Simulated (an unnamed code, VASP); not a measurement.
# PtSe2 (2H PtSe2 monolayer): VASP beside the unnamed code, part 2 of 2

Wanted: the spread between two codes on one cell, functional and k mesh. Of the first pair: The structure shown is the end of the unnamed-code relaxation below.

VASP 6.6.1 and the unnamed code.

So far. Step 4 (Differences): The largest component of a force difference here is 2 meV/Å. Where the cell holds vacuum, a pressure given here is an average over it and none of the material.

## 6. VASP: single point, PBE, start cell, pair 2

Level of this step: PBE; plane waves and PAW (Pt, Se) (VASP).

The same cell, functional, mesh and smearing now go to VASP, with its own data sets.

Contents of INCAR:

```
SYSTEM = PtSe2
PREC = Accurate
ENCUT = 400
EDIFF = 1E-06
NELM = 120
ISMEAR = -1
SIGMA = 0.05
LREAL = .FALSE.
ALGO = Normal
GGA = PE
NBANDS = 17
LASPH = .TRUE.
LORBIT = 11
LWAVE = .FALSE.
LCHARG = .FALSE.
ISIF = 2
GGA_COMPAT = .FALSE.
```

Contents of POSCAR:

```
PtSe2
1.0
    3.2614400000      0.0000000000      0.0000000000
   -1.6307200000      2.8244900000      0.0000000000
    0.0000000000      0.0000000000     16.3200000000
Pt Se
1 2
Direct
    0.0000000000      0.0000000000      0.5000000000
    0.3333332743      0.6666665487      0.6015829657
    0.3333332743      0.6666665487      0.3984170343
```

Contents of KPOINTS:

```
Automatic mesh
0
Gamma
6 6 1
0 0 0
```

Potentials, in the order of the species: Pt and Se (PBE family, release 64).

Run with:

```bash
$ mpirun -np 1 vasp_std
```

Numbers of over 12 decimals in the logs are rounded to 6 here.

What it wrote:

```text
[... set-up lines as in an earlier step ...]
 entering main loop
       N       E                     dE             d eps       ncg     rms          rms(c)
DAV:   1     0.134239303764E+03    0.13424E+03   -0.74411E+03   238   0.833E+02
DAV:   2    -0.371497872435E+01   -0.13795E+03   -0.13311E+03   318   0.179E+02
DAV:   3    -0.128720192576E+02   -0.91570E+01   -0.90756E+01   284   0.543E+01
DAV:   4    -0.130152941984E+02   -0.14327E+00   -0.14305E+00   315   0.733E+00
[...]
DAV:  18    -0.124461310656E+02   -0.35937E-05   -0.48958E-08   215   0.957E-04    0.731E-04
DAV:  19    -0.124461343719E+02   -0.33063E-05   -0.12527E-07   195   0.118E-03    0.233E-04
DAV:  20    -0.124461344428E+02   -0.70930E-07   -0.24837E-09   205   0.268E-04
   1 F= -.12446134E+02 E0= -.12435183E+02  d E =-.219028E-01
```

Hardware: 1 MPI rank of Intel Xeon Platinum 8375C at 2.90GHz (Ice Lake), shared host.

OUTCAR, selected parts (step 6):

```text
  Total        5.8360354      5.8360358      2.5965845      0.0000000      0.0000000     -0.0000000
  in kB       62.1954921     62.1954969     27.6721849      0.0000000      0.0000000     -0.0000000
  external PRESSURE =      50.6877246 kB  Pullay stress =       0.0000000 kB

 POSITION                                       TOTAL-FORCE (eV/Angst)
 -----------------------------------------------------------------------------------
      0.00000      0.00000      8.16000         0.000000      0.000000      0.000000
     -0.00000      1.88299      9.81783         0.000000     -0.000000      0.791690
     -0.00000      1.88299      6.50217        -0.000000     -0.000000     -0.791690
 -----------------------------------------------------------------------------------
    total drift:                                0.000000      0.000223      0.000000

  FREE ENERGIE OF THE ION-ELECTRON SYSTEM (eV)
  ---------------------------------------------------
  free  energy   TOTEN  =       -12.4461344428 eV

  energy  without entropy=      -12.4242316235  energy(sigma->0) =      -12.43518303

[... 3 further parts left out ...]
[key lines of the parts left out:]
E-fermi :  -0.1338
```

## 7. Comparison

What differs besides the data sets and the points named for the pairs above, as far as they apply: the data sets hold 50 valence electrons in the unnamed code (on its default PAW (the set named soft_2) files) and 22 in VASP; the cutoff is 420 eV in the unnamed code and 400 eV in VASP. Total energies have different zeros and are not compared.

Forces (eV/Å; atoms numbered as in POSCAR):

```tsv
atom	unnamed code x, y, z	VASP x, y, z
Pt1	0.000, 0.000, 0.000	0.000, 0.000, 0.000
Se2	0.000, 0.000, 0.783	0.000, 0.000, 0.792
Se3	0.000, 0.000, -0.783	0.000, 0.000, -0.792
```

The forces differ by 4.3 meV/Å r.m.s., which is 1.2 % of the r.m.s. force of 0.373 eV/Å (both taken over all components). Where the cell holds vacuum, a pressure given here is an average over it and none of the material.

## 8. The unnamed code: relaxation, PBE

This run makes the geometry at which the two programs are then compared.

The structure compared here is the end of the unnamed-code relaxation.

This is the run of step 5 again, met here at its other cell.

## 9. VASP: single point, PBE, cell relaxed in part, pair 3

The same cell, functional, mesh and smearing now go to VASP, with its own data sets.

INCAR, as its differences from that of step 6:

```diff
@@ -2,3 +2,3 @@
 PREC = Accurate
-ENCUT = 400
+ENCUT = 500
 EDIFF = 1E-06
```

Contents of POSCAR:

```
PtSe2
1.0
    3.6207080262      0.0000000000      0.0000000000
   -1.8103540131      3.1356251304      0.0000000000
    0.0000000000      0.0000000000     16.3200000000
Pt Se
1 2
Direct
    0.0000000000      0.0000000000      0.5000000000
    0.3333333333      0.6666666667      0.5910400283
    0.3333333333      0.6666666667      0.4089599717
```

KPOINTS is that of step 6.

Run with:

```bash
$ mpirun -np 1 vasp_std
```

What it wrote:

```text
[... set-up lines as in an earlier step ...]
 entering main loop
       N       E                     dE             d eps       ncg     rms          rms(c)
DAV:   1     0.142927578562E+03    0.14293E+03   -0.79703E+03   238   0.964E+02
DAV:   2    -0.156810591254E+01   -0.14450E+03   -0.13866E+03   344   0.171E+02
DAV:   3    -0.133101530068E+02   -0.11742E+02   -0.11622E+02   265   0.590E+01
DAV:   4    -0.135245190709E+02   -0.21437E+00   -0.21409E+00   312   0.872E+00
[...]
DAV:  18    -0.129502529429E+02   -0.57504E-05   -0.14546E-07   196   0.151E-03    0.781E-04
DAV:  19    -0.129502543029E+02   -0.13600E-05   -0.32401E-08   225   0.953E-04    0.271E-04
DAV:  20    -0.129502548012E+02   -0.49822E-06   -0.11731E-08   212   0.423E-04
   1 F= -.12950255E+02 E0= -.12937031E+02  d E =-.264469E-01
```

From OUTCAR (step 9):

```text
  Total        0.0197449      0.0197449     -0.0040495      0.0000000      0.0000000     -0.0000000
  in kB        0.1707373      0.1707373     -0.0350170      0.0000000      0.0000000     -0.0000000
  external PRESSURE =       0.1021525 kB  Pullay stress =       0.0000000 kB

 POSITION                                       TOTAL-FORCE (eV/Angst)
 -----------------------------------------------------------------------------------
      0.00000      0.00000      8.16000        -0.000000      0.000000      0.000000
     -0.00000      2.09042      9.64577         0.000000     -0.000000      0.002754
     -0.00000      2.09042      6.67423         0.000000     -0.000000     -0.002754
 -----------------------------------------------------------------------------------
    total drift:                                0.000000     -0.000000     -0.000000

  FREE ENERGIE OF THE ION-ELECTRON SYSTEM (eV)
  ---------------------------------------------------
  free  energy   TOTEN  =       -12.9502548012 eV

  energy  without entropy=      -12.9238079406  energy(sigma->0) =      -12.93703137

[... 1 part as in an earlier step ...]

[... 2 further parts left out ...]
[key lines of the parts left out:]
E-fermi :  -1.1811
```

## 10. Comparison

What differs besides the data sets and the points named for the pairs above, as far as they apply: the data sets hold 50 valence electrons in the unnamed code (on its default PAW (the set named soft_2) files) and 22 in VASP. Total energies have different zeros and are not compared.

Both answers:

```tsv
quantity	unnamed code	VASP	difference
pressure (GPa)	0.02	0.01	+0.01
```

Where the cell holds vacuum, a pressure given here is an average over it and none of the material.

## 11. Summary of results

```json
{
 "difference in pressure (single point, PBE, cell relaxed in part, pair 1)": "0.012 GPa",
 "r.m.s. force difference (single point, PBE, start cell, pair 2)": "1.2 % of the r.m.s. force",
 "difference in pressure (single point, PBE, cell relaxed in part, pair 3)": "0.012 GPa"
}
```

What this shows: The r.m.s. force difference is 1.2 % of the r.m.s. force (single point, PBE, start cell, pair 2), within the 3 % picked in this series as the mark of a large difference. The data sets hold unlike numbers of valence electrons (50 in the unnamed code and 22 in VASP), so part of the differences may come from the potentials. 1 further pair of this series is not shown here. How closely two codes agree says nothing of how well the functional describes the real material.

[Lines on the potential files, build, host, timing and source positions are cut from VASP's logs without a mark.]

[Logs are printed without paths, hosts, clocks, repeated set-up lines and the standing remarks that a program may print on its own settings, such as how far it seeks lower states.]

[Hosts, paths, dates, database ids (printed as entryN), source tags and the programs' standing remarks are cut or masked in the printed files.]

[VASP runs that did not converge can be left out without a line of their own.]
